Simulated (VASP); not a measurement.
These are PBE GGA, VASP's PBE PAW potentials (set 64) (plane waves; VASP 6.6.1) values and carry that method's errors.

The input files of a VASP run:

POSCAR:
```
Co16Si
1
    4.9845328856     0.0000000000     0.0000000000
    2.4922664428     4.3167325746     0.0000000000
    0.0000000000     0.0000000000    19.8989827693
Co Si
16 1
Direct
  0.8334563206   0.3330863589   0.3513784359
  0.3333330000   0.3333330000   0.3507714353
  0.8334563206   0.8334563206   0.3513784359
  0.3330863589   0.8334563206   0.3513784359
  0.0000000000   0.0000000000   0.4494356708
  0.4991025911   0.0017948179   0.4489309080
  0.0017948179   0.4991025911   0.4489309080
  0.4991025911   0.4991025911   0.4489309080
  0.8306895917   0.3386198166   0.5522480793
  0.3333330000   0.3333330000   0.5553100932
  0.8306895917   0.8306895917   0.5522480793
  0.3386198166   0.8306895917   0.5522480793
  0.0000000000   0.0000000000   0.6432904315
  0.5004976264   0.9990047473   0.6549839143
  0.9990047473   0.5004976264   0.6549839143
  0.5004976264   0.5004976264   0.6549839143
  0.0000000000   0.0000000000   0.7482773563
```

### INCAR
```
ALGO  =  Normal
DIPOL  =  0.5 0.5 0.5
EDIFF  =  1E-6
ENCUT  =  400
GGA  =  PE
IDIPOL  =  3
ISMEAR  =  1
ISPIN  =  2
LASPH  =  .TRUE.
LCHARG  =  .FALSE.
LDIPOL  =  .TRUE.
LMAXMIX  =  4
LORBIT  =  11
LREAL  =  .FALSE.
LVHAR  =  .TRUE.
LWAVE  =  .FALSE.
MAGMOM  =  16*1.8 0.0
NELM  =  100
NELMIN  =  4
PREC  =  Normal
SIGMA  =  0.1
SYSTEM  =  Co16Si
```

### KPOINTS
```
kpoints
0
G
 6 6 1
0 0 0
```

POTCAR, in this order: Co Si (PBE.64 set). Program: vasp_std. Read from the step before: WAVECAR.

Output of the run:

OUTCAR:
```
 ion  position               nearest neighbor table
   1  0.833  0.333  0.351-   8 2.42   7 2.42   5 2.42   4 2.49   3 2.49   2 2.49   2 2.49   4 2.49
                             3 2.49
   2  0.333  0.333  0.351-   7 2.42   6 2.42   8 2.42   1 2.49   1 2.49   4 2.49   3 2.49   3 2.49
                             4 2.49
   3  0.833  0.833  0.351-   6 2.42   7 2.42   5 2.42   4 2.49   1 2.49   2 2.49   2 2.49   4 2.49
                             1 2.49
   4  0.333  0.833  0.351-   8 2.42   6 2.42   5 2.42   3 2.49   1 2.49   2 2.49   2 2.49   3 2.49
                             1 2.49
   5  0.000  0.000  0.449-   4 2.42   1 2.42   3 2.42   6 2.49   6 2.49   8 2.49   7 2.49   7 2.49
                             8 2.49  12 2.51   9 2.51  11 2.51
   6  0.499  0.002  0.449-   3 2.42   4 2.42   2 2.42   7 2.48   8 2.48   5 2.49   5 2.49  11 2.51
                            12 2.51   7 2.51   8 2.51  10 2.56
   7  0.002  0.499  0.449-   3 2.42   1 2.42   2 2.42   8 2.48   6 2.48   5 2.49   5 2.49  11 2.51
                             9 2.51   8 2.51   6 2.51  10 2.56
   8  0.499  0.499  0.449-   1 2.42   4 2.42   2 2.42   7 2.48   6 2.48   5 2.49   5 2.49   9 2.51
                            12 2.51   7 2.51   6 2.51  10 2.56
   9  0.831  0.339  0.552-  13 2.33  12 2.45  11 2.45  16 2.49  15 2.49  10 2.49  10 2.49   8 2.51
                             7 2.51   5 2.51  12 2.53  11 2.53
  10  0.333  0.333  0.555-  15 2.45  14 2.45  16 2.45   9 2.49   9 2.49  12 2.49  11 2.49  11 2.49
                            12 2.49   7 2.56   6 2.56   8 2.56
  11  0.831  0.831  0.552-  13 2.33  12 2.45   9 2.45  14 2.49  15 2.49  10 2.49  10 2.49   6 2.51
                             7 2.51   5 2.51  12 2.53   9 2.53
  12  0.339  0.831  0.552-  13 2.33  11 2.45   9 2.45  16 2.49  14 2.49  10 2.49  10 2.49   8 2.51
                             6 2.51   5 2.51  11 2.53   9 2.53
...
```

File OSZICAR:
```
       N       E                     dE             d eps       ncg     rms          rms(c)
DAV:   1    -0.111834678521E+03   -0.11183E+03   -0.63079E-02  5160   0.265E+00    0.195E+00
DAV:   2    -0.119155396715E+03   -0.73207E+01   -0.10314E+01  4142   0.486E+01    0.380E+01
DAV:   3    -0.111803933432E+03    0.73515E+01   -0.15056E+01  3864   0.380E+01    0.366E+00
DAV:   4    -0.111803807690E+03    0.12574E-03   -0.18196E-01  3854   0.554E+00    0.121E+00
DAV:   5    -0.111813988765E+03   -0.10181E-01   -0.61678E-02  3150   0.335E+00    0.133E+00
DAV:   6    -0.111809698465E+03    0.42903E-02   -0.34526E-02  3078   0.299E+00    0.731E-01
DAV:   7    -0.111808342948E+03    0.13555E-02   -0.44886E-03  3144   0.887E-01    0.322E-01
DAV:   8    -0.111808448183E+03   -0.10523E-03   -0.18395E-03  3122   0.696E-01    0.328E-01
DAV:   9    -0.111808204036E+03    0.24415E-03   -0.81978E-04  3084   0.429E-01    0.918E-02
DAV:  10    -0.111808381931E+03   -0.17790E-03   -0.33314E-04  4008   0.239E-01    0.155E-01
DAV:  11    -0.111808380782E+03    0.11486E-05   -0.19433E-04  3158   0.216E-01    0.101E-01
DAV:  12    -0.111808340763E+03    0.40020E-04   -0.75346E-05  3780   0.128E-01    0.522E-02
DAV:  13    -0.111808350921E+03   -0.10158E-04   -0.57516E-05  3566   0.126E-01    0.715E-02
DAV:  14    -0.111808335877E+03    0.15043E-04   -0.30159E-05  3216   0.931E-02    0.211E-02
DAV:  15    -0.111808330330E+03    0.55470E-05   -0.70644E-06  2910   0.188E-02    0.109E-02
DAV:  16    -0.111808340093E+03   -0.97626E-05   -0.24898E-06  1882   0.203E-02    0.122E-02
DAV:  17    -0.111808346568E+03   -0.64749E-05   -0.16571E-06  1894   0.189E-02    0.802E-03
DAV:  18    -0.111808358071E+03   -0.11503E-04   -0.86488E-07  1956   0.968E-03    0.452E-03
DAV:  19    -0.111808380934E+03   -0.22863E-04   -0.16807E-06  2234   0.491E-03    0.434E-03
DAV:  20    -0.111808390289E+03   -0.93555E-05   -0.77970E-07  2016   0.455E-03    0.270E-03
DAV:  21    -0.111808392934E+03   -0.26451E-05   -0.10274E-06  2116   0.491E-03    0.260E-03
DAV:  22    -0.111808393009E+03   -0.75283E-07   -0.18657E-07  1836   0.322E-03
   1 F= -.11180839E+03 E0= -.11180577E+03  d E =-.786652E-02  mag=    26.6807
```

File OUTCAR:
```
------------------------ aborting loop because EDIFF is reached ----------------------------------------
  FORCE on cell =-STRESS in cart. coord.  units (eV):
  Direction    XX          YY          ZZ          XY          YZ          ZX
  --------------------------------------------------------------------------------------
  Total       -6.1164722     -6.1164736     -0.6862969     -0.0000000      0.0000000      0.0000000
  in kB      -22.8876448    -22.8876498     -2.5681013     -0.0000000      0.0000000      0.0000000
  external PRESSURE =     -16.1144653 kB  Pullay stress =       0.0000000 kB
  volume of cell :      428.16
      direct lattice vectors                 reciprocal lattice vectors
     4.984532886  0.000000000  0.000000000     0.200620604 -0.115828347  0.000000000
     2.492266443  4.316732575  0.000000000     0.000000000  0.231656695  0.000000000
     0.000000000  0.000000000 19.898982769     0.000000000  0.000000000  0.050253825
 POSITION                                       TOTAL-FORCE (eV/Angst)
 -----------------------------------------------------------------------------------
      4.98453      1.43784      6.99207        -0.000000      0.009089      0.006102
      2.49226      1.43891      6.97999        -0.000000      0.000000      0.009823
      6.23159      3.59781      6.99207        -0.007871     -0.004544      0.006102
      3.73748      3.59781      6.99207         0.007871     -0.004544      0.006102
      0.00000      0.00000      8.94331        -0.000000      0.000000     -0.005498
      2.49227      0.00775      8.93327         0.000000      0.007159     -0.001203
      1.25284      2.15449      8.93327         0.006200     -0.003580     -0.001203
      3.73169      2.15449      8.93327        -0.006200     -0.003580     -0.001203
      4.98453      1.46173     10.98918        -0.000000     -0.001066     -0.000938
      2.49226      1.43891     11.05011        -0.000000      0.000000     -0.009581
      6.21090      3.58586     10.98918         0.000924      0.000533     -0.000938
      3.75816      3.58586     10.98918        -0.000924      0.000533     -0.000938
      0.00000      0.00000     12.80083        -0.000000      0.000000     -0.000774
      4.98453      4.31244     13.03351        -0.000000      0.003340     -0.000754
      6.22695      2.16051     13.03351         0.002892     -0.001670     -0.000754
      3.74212      2.16051     13.03351        -0.002892     -0.001670     -0.000754
      0.00000      0.00000     14.88996        -0.000000      0.000000     -0.003595
 -----------------------------------------------------------------------------------
    total drift:                               -0.000486     -0.000280     -0.013691
  FREE ENERGIE OF THE ION-ELECTRON SYSTEM (eV)
  ---------------------------------------------------
  free  energy   TOTEN  =      -111.8083930094 eV

  energy  without entropy=     -111.8005264941  energy(sigma->0) =     -111.80577084

 total charge

# of ion       s       p       d       tot
------------------------------------------
    1        0.489   0.417   7.234   8.140
    2        0.492   0.412   7.236   8.140
    3        0.489   0.417   7.234   8.140
    4        0.489   0.417   7.234   8.140
    5        0.491   0.530   7.257   8.278
    6        0.491   0.528   7.259   8.278
    7        0.491   0.528   7.259   8.278
    8        0.491   0.528   7.259   8.278
    9        0.493   0.524   7.267   8.285
   10        0.480   0.508   7.242   8.230
   11        0.493   0.524   7.267   8.285
   12        0.493   0.524   7.267   8.285
   13        0.546   0.600   7.374   8.521
   14        0.463   0.418   7.218   8.100
   15        0.463   0.418   7.218   8.100
   16        0.463   0.418   7.218   8.100
   17        0.906   0.649   0.000   1.555
--------------------------------------------------
tot          8.725   8.364 116.044 133.134

 magnetization (x)

# of ion       s       p       d       tot
------------------------------------------
    1       -0.008  -0.032   1.821   1.780
    2       -0.006  -0.029   1.808   1.774
    3       -0.008  -0.032   1.821   1.780
    4       -0.008  -0.032   1.821   1.780
    5       -0.013  -0.048   1.788   1.726
    6       -0.013  -0.046   1.764   1.705
    7       -0.013  -0.046   1.764   1.705
    8       -0.013  -0.046   1.764   1.705
    9       -0.011  -0.047   1.708   1.650
   10       -0.011  -0.045   1.807   1.751
   11       -0.011  -0.047   1.708   1.650
   12       -0.011  -0.047   1.708   1.650
   13       -0.008  -0.054   1.163   1.101
   14       -0.003  -0.027   1.808   1.778
   15       -0.003  -0.027   1.808   1.778
   16       -0.003  -0.027   1.808   1.778
   17        0.001  -0.091   0.000  -0.090
--------------------------------------------------
tot         -0.140  -0.726  27.867  27.002
```
(Selected blocks of OUTCAR.)

The cell is a thin slab with vacuum, built from Co (hcp): (001) face, Si adsorbed on top of a surface Co atom. Symmetry allows no sideways force on the Si there, so the small forces don't show that this site is stable or the preferred one.
